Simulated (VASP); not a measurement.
Computed with revTPSS meta-GGA, VASP's PBE PAW potentials (set 64) (plane waves; VASP).

The input files of a VASP run:

**KPOINTS**
```
Automatic mesh
0
Gamma
14 14 14
0 0 0
```

File POSCAR:
```
Li
1.0
 -1.6661456499   1.6661456499   1.6661456499
  1.6661456499  -1.6661456499   1.6661456499
  1.6661456499   1.6661456499  -1.6661456499
Li
1
direct
  0.0000000000   0.0000000000   0.0000000000
```

### INCAR
```
ISIF=3
PREC=Accurate
IBRION=2
LCHARG=.FALSE.
EDIFF=1E-6   ! SCF stop (eV)
ENCUT=520
NELM=100   ! most electronic steps
LREAL=.FALSE.   ! projection in real space or not
LWAVE=.FALSE.
SIGMA=0.1
EDIFFG=-0.01
LMIXTAU=.TRUE.
METAGGA=RTPSS
NSW=60
ISMEAR=1
ALGO=Normal   ! blocked Davidson
SYSTEM=Li
LASPH=.TRUE.
```

POTCAR, in this order: Li_sv (PBE.64 set). Program: vasp_std.

Output of the run:

### OSZICAR
```
...
DAV:   7    -0.269379879043E+01   -0.96540E-01   -0.45466E-01  1240   0.698E+00    0.139E-01
DAV:   8    -0.268251955612E+01    0.11279E-01   -0.54386E-02  1480   0.283E+00    0.173E-01
DAV:   9    -0.266614821539E+01    0.16371E-01   -0.13505E-02  1095   0.147E+00    0.613E-02
DAV:  10    -0.267904192294E+01   -0.12894E-01   -0.24774E-02  1315   0.204E+00    0.152E-01
DAV:  11    -0.268049097156E+01   -0.14490E-02   -0.33136E-03  1085   0.699E-01    0.112E-01
DAV:  12    -0.267959848559E+01    0.89249E-03   -0.25489E-03  1220   0.479E-01    0.554E-02
DAV:  13    -0.268035363706E+01   -0.75515E-03   -0.14972E-04  1060   0.168E-01    0.475E-02
DAV:  14    -0.268087828118E+01   -0.52464E-03   -0.49368E-04  1135   0.267E-01    0.486E-02
DAV:  15    -0.268098674490E+01   -0.10846E-03   -0.27237E-05  1120   0.832E-02    0.354E-02
DAV:  16    -0.268110495558E+01   -0.11821E-03   -0.37305E-05  1540   0.106E-01    0.242E-02
DAV:  17    -0.268126618339E+01   -0.16123E-03   -0.14439E-04  1275   0.170E-01    0.196E-02
DAV:  18    -0.268131602479E+01   -0.49841E-04   -0.65373E-04  1235   0.375E-01    0.647E-03
DAV:  19    -0.268130510606E+01    0.10919E-04   -0.17350E-05  1115   0.733E-02    0.875E-03
DAV:  20    -0.268135303891E+01   -0.47933E-04   -0.94352E-05  1165   0.119E-01    0.114E-02
DAV:  21    -0.268133871178E+01    0.14327E-04   -0.10580E-04  1375   0.149E-01    0.397E-03
DAV:  22    -0.268134835051E+01   -0.96387E-05   -0.25749E-05  1065   0.541E-02    0.233E-03
DAV:  23    -0.268135059739E+01   -0.22469E-05   -0.21811E-05  1290   0.600E-02    0.178E-03
DAV:  24    -0.268135216059E+01   -0.15632E-05   -0.10902E-06  1115   0.104E-02    0.437E-04
DAV:  25    -0.268135260242E+01   -0.44183E-06   -0.79686E-07  1150   0.102E-02
   1 F= -.26813526E+01 E0= -.26810562E+01  d E =-.268135E+01
       N       E                     dE             d eps       ncg     rms          rms(c)
DAV:   1    -0.268474677039E+01   -0.33946E-02   -0.67776E-03  1045   0.113E+00    0.152E-01
DAV:   2    -0.268275902270E+01    0.19877E-02   -0.11656E-02  1510   0.703E-01    0.195E-01
DAV:   3    -0.260346807468E+01    0.79291E-01   -0.12903E-01  1040   0.526E+00    0.363E-01
DAV:   4    -0.268132296203E+01   -0.77855E-01   -0.14047E-01  1040   0.503E+00    0.802E-02
DAV:   5    -0.268215208014E+01   -0.82912E-03   -0.16664E-02  1045   0.157E+00    0.228E-02
DAV:   6    -0.268210454313E+01    0.47537E-04   -0.92933E-03  1585   0.743E-01    0.840E-02
DAV:   7    -0.268225127083E+01   -0.14673E-03   -0.22158E-03  1065   0.509E-01    0.267E-02
DAV:   8    -0.268234410814E+01   -0.92837E-04   -0.14082E-04  1050   0.197E-01    0.198E-02
DAV:   9    -0.268236822747E+01   -0.24119E-04   -0.54669E-04  1140   0.241E-01    0.234E-02
DAV:  10    -0.268238113699E+01   -0.12910E-04   -0.13803E-04  1070   0.120E-01    0.304E-03
DAV:  11    -0.268238255877E+01   -0.14218E-05   -0.15170E-05  1550   0.434E-02    0.322E-03
DAV:  12    -0.268238552611E+01   -0.29673E-05   -0.12864E-06  1100   0.135E-02    0.367E-03
DAV:  13    -0.268238567503E+01   -0.14892E-06   -0.56846E-08   590   0.337E-03
   2 F= -.26823857E+01 E0= -.26820883E+01  d E =-.103307E-02
       N       E                     dE             d eps       ncg     rms          rms(c)
DAV:   1    -0.270797375205E+01   -0.25588E-01   -0.59170E-02  1055   0.322E+00    0.433E-01
DAV:   2    -0.268178009848E+01    0.26194E-01   -0.46727E-02  1640   0.173E+00    0.450E-01
DAV:   3    -0.344774303340E+01   -0.76596E+00   -0.22485E+00  1080   0.127E+01    0.253E+00
DAV:   4    -0.301719715443E+01    0.43055E+00   -0.54685E-01  1265   0.104E+01    0.137E+00
DAV:   5    -0.310091423185E+01   -0.83717E-01   -0.11481E-01  1615   0.301E+00    0.172E+00
DAV:   6    -0.313357230499E+01   -0.32658E-01   -0.21129E-02  1140   0.181E+00    0.170E+00
DAV:   7    -0.283601723006E+01    0.29756E+00   -0.98320E-01  1040   0.748E+00    0.385E-01
DAV:   8    -0.275445225048E+01    0.81565E-01   -0.22957E-01  1255   0.433E+00    0.185E-01
DAV:   9    -0.268251043611E+01    0.71942E-01   -0.63200E-02  1070   0.282E+00    0.912E-02
DAV:  10    -0.267930858388E+01    0.32019E-02   -0.20554E-02  1555   0.193E+00    0.896E-02
DAV:  11    -0.268383711320E+01   -0.45285E-02   -0.33112E-02  1135   0.208E+00    0.102E-01
DAV:  12    -0.267980493988E+01    0.40322E-02   -0.13424E-02  1080   0.148E+00    0.352E-02
DAV:  13    -0.268329945330E+01   -0.34945E-02   -0.62254E-03  1085   0.984E-01    0.792E-02
DAV:  14    -0.268209768427E+01    0.12018E-02   -0.96993E-04  1075   0.480E-01    0.745E-02
DAV:  15    -0.268248047773E+01   -0.38279E-03   -0.11081E-04  1095   0.148E-01    0.684E-02
DAV:  16    -0.268226741264E+01    0.21307E-03   -0.12503E-05  1460   0.523E-02    0.671E-02
DAV:  17    -0.268243536650E+01   -0.16795E-03   -0.40600E-05  1040   0.641E-02    0.673E-02
DAV:  18    -0.268242696876E+01    0.83977E-05   -0.20984E-05  1040   0.525E-02    0.580E-02
DAV:  19    -0.268302222008E+01   -0.59525E-03   -0.17843E-04  1165   0.189E-01    0.552E-02
DAV:  20    -0.268304145056E+01   -0.19230E-04   -0.65449E-06  1040   0.374E-02    0.473E-02
DAV:  21    -0.268339164833E+01   -0.35020E-03   -0.11782E-04  1215   0.152E-01    0.435E-02
DAV:  22    -0.268371431502E+01   -0.32267E-03   -0.17460E-04  1340   0.181E-01    0.380E-02
DAV:  23    -0.268403431105E+01   -0.32000E-03   -0.48522E-04  1305   0.307E-01    0.264E-02
DAV:  24    -0.268407839984E+01   -0.44089E-04   -0.59342E-05  1610   0.118E-01    0.134E-02
DAV:  25    -0.268408598182E+01   -0.75820E-05   -0.42893E-06  1395   0.387E-02    0.589E-03
DAV:  26    -0.268408660277E+01   -0.62094E-06   -0.85549E-08   565   0.445E-03
   3 F= -.26840866E+01 E0= -.26837874E+01  d E =-.273400E-02
       N       E                     dE             d eps       ncg     rms          rms(c)
DAV:   1    -0.268688996012E+01   -0.28040E-02   -0.88192E-03  1060   0.129E+00    0.193E-01
DAV:   2    -0.268423797250E+01    0.26520E-02   -0.84413E-03  1600   0.620E-01    0.204E-01
DAV:   3    -0.275480802805E+01   -0.70570E-01   -0.29167E-01  1040   0.776E+00    0.589E-01
DAV:   4    -0.265607376454E+01    0.98734E-01   -0.32396E-01  1040   0.778E+00    0.828E-02
DAV:   5    -0.268298548487E+01   -0.26912E-01   -0.31111E-02  1040   0.228E+00    0.147E-02
DAV:   6    -0.268415581248E+01   -0.11703E-02   -0.14061E-03  1040   0.519E-01    0.939E-03
DAV:   7    -0.268417530885E+01   -0.19496E-04   -0.65749E-05  1420   0.722E-02    0.535E-03
DAV:   8    -0.268416254594E+01    0.12763E-04   -0.33200E-06  1095   0.204E-02    0.627E-03
DAV:   9    -0.268420455489E+01   -0.42009E-04   -0.51564E-05  1285   0.799E-02    0.582E-03
DAV:  10    -0.268376199103E+01    0.44256E-03   -0.19628E-03  1060   0.508E-01    0.143E-02
DAV:  11    -0.268417623970E+01   -0.41425E-03   -0.11809E-03  1080   0.394E-01    0.262E-02
DAV:  12    -0.268406493942E+01    0.11130E-03   -0.15425E-04  1100   0.159E-01    0.157E-02
DAV:  13    -0.268406818325E+01   -0.32438E-05   -0.14977E-05  1060   0.357E-02    0.133E-02
DAV:  14    -0.268410455418E+01   -0.36371E-04   -0.16033E-05  1055   0.435E-02    0.162E-02
DAV:  15    -0.268409568144E+01    0.88727E-05   -0.13901E-06  1060   0.149E-02    0.139E-02
DAV:  16    -0.268411170000E+01   -0.16019E-04   -0.21629E-06  1120   0.198E-02    0.138E-02
DAV:  17    -0.268411768845E+01   -0.59885E-05   -0.40362E-07   805   0.909E-03    0.127E-02
DAV:  18    -0.268412638229E+01   -0.86938E-05   -0.11776E-06  1385   0.134E-02    0.125E-02
DAV:  19    -0.268415763981E+01   -0.31258E-04   -0.14912E-05  1255   0.517E-02    0.111E-02
DAV:  20    -0.268417842685E+01   -0.20787E-04   -0.12235E-05  1465   0.486E-02    0.887E-03
DAV:  21    -0.268418029389E+01   -0.18670E-05   -0.40029E-07  1040   0.104E-02    0.658E-03
DAV:  22    -0.268419213119E+01   -0.11837E-04   -0.12782E-05  1285   0.480E-02    0.524E-03
DAV:  23    -0.268419585226E+01   -0.37211E-05   -0.12603E-05  1470   0.498E-02    0.273E-03
DAV:  24    -0.268419714037E+01   -0.12881E-05   -0.32971E-07  1040   0.708E-03    0.791E-04
DAV:  25    -0.268419731728E+01   -0.17692E-06   -0.38553E-07   940   0.604E-03
   4 F= -.26841973E+01 E0= -.26838977E+01  d E =-.284471E-02
```

File OUTCAR:
```
------------------------ aborting loop because EDIFF is reached ----------------------------------------
  FORCE on cell =-STRESS in cart. coord.  units (eV):
  Direction    XX          YY          ZZ          XY          YZ          ZX
  --------------------------------------------------------------------------------------
  Total       -0.0029170     -0.0029170     -0.0029170      0.0000000      0.0000000     -0.0000000
  in kB       -0.2363785     -0.2363785     -0.2363785      0.0000000      0.0000000     -0.0000000
  external PRESSURE =      -0.2363785 kB  Pullay stress =       0.0000000 kB
  volume of cell :       19.77
      direct lattice vectors                 reciprocal lattice vectors
    -1.703442091  1.703442091  1.703442091     0.000000000  0.293523333  0.293523333
     1.703442091 -1.703442091  1.703442091     0.293523333  0.000000000  0.293523333
     1.703442091  1.703442091 -1.703442091     0.293523333  0.293523333  0.000000000
 POSITION                                       TOTAL-FORCE (eV/Angst)
 -----------------------------------------------------------------------------------
     -1.70344      1.70344      1.70344         0.000000      0.000000      0.000000
 -----------------------------------------------------------------------------------
    total drift:                               -0.000000     -0.000000      0.000000
  FREE ENERGIE OF THE ION-ELECTRON SYSTEM (eV)
  ---------------------------------------------------
  free  energy   TOTEN  =        -2.6841973173 eV

  energy  without entropy=       -2.6832985843  energy(sigma->0) =       -2.68389774

 reached required accuracy - stopping structural energy minimisation
```
(Selected blocks of OUTCAR.)

**CONTCAR**
```
Li
   1.00000000000000
    -1.7034420908249008    1.7034420908249008    1.7034420908249008
     1.7034420908249008   -1.7034420908249008    1.7034420908249008
     1.7034420908249008    1.7034420908249008   -1.7034420908249008
  Li
     1
Direct
     1.0000000000000000    0.0000000000000000    0.0000000000000000
```

OUTCAR:
```
 val. band max:        0.7001809747   @ k =   0.2857   0.2143  -0.0000

 cond. band min:       0.7316863144   @ k =  -0.3571   0.4286   0.1429


 Fermi energy:         0.7094801098

 k-point     1 :       0.0000    0.0000    0.0000
  band No.  band energies     occupation
      1     -47.1733      2.00000
      2      -2.9540      2.00000
      3      15.8170      0.00000
      4      15.8170      0.00000
      5      15.8171      0.00000

 k-point     2 :       0.0714    0.0000    0.0000
  band No.  band energies     occupation
      1     -47.1712      2.00000
      2      -2.8539      2.00000
      3      15.1131      0.00000
      4      15.3086      0.00000
      5      15.6354      0.00000

 k-point     3 :       0.1429    0.0000    0.0000
  band No.  band energies     occupation
      1     -47.1686      2.00000
      2      -2.5538      2.00000
      3      13.1614      0.00000
      4      14.3149      0.00000
      5      15.1311      0.00000

 k-point     4 :       0.2143    0.0000    0.0000
  band No.  band energies     occupation
      1     -47.1645      2.00000
      2      -2.0544      2.00000
      3      10.7979      0.00000
      4      13.3338      0.00000
      5      14.4656      0.00000

 k-point     5 :       0.2857    0.0000    0.0000
  band No.  band energies     occupation
      1     -47.1603      2.00000
      2      -1.3605      2.00000
      3       8.5157      0.00000
      4      12.5191      0.00000
      5      13.8225      0.00000

 k-point     6 :       0.3571    0.0000    0.0000
  band No.  band energies     occupation
      1     -47.1564      2.00000
      2      -0.4954      2.00000
      3       6.4764      0.00000
      4      11.9205      0.00000
      5      13.3140      0.00000

 k-point     7 :       0.4286    0.0000    0.0000
  band No.  band energies     occupation
      1     -47.1540      2.00000
      2       0.4408      2.00096
      3       4.8245      0.00000
...
```

Energy and stress use the plane-wave basis of the starting cell.

The compound is Li in the bcc structure. This run relaxes it. Symmetry was kept, so distortions that lower it aren't found. The start is the result of an earlier pass.
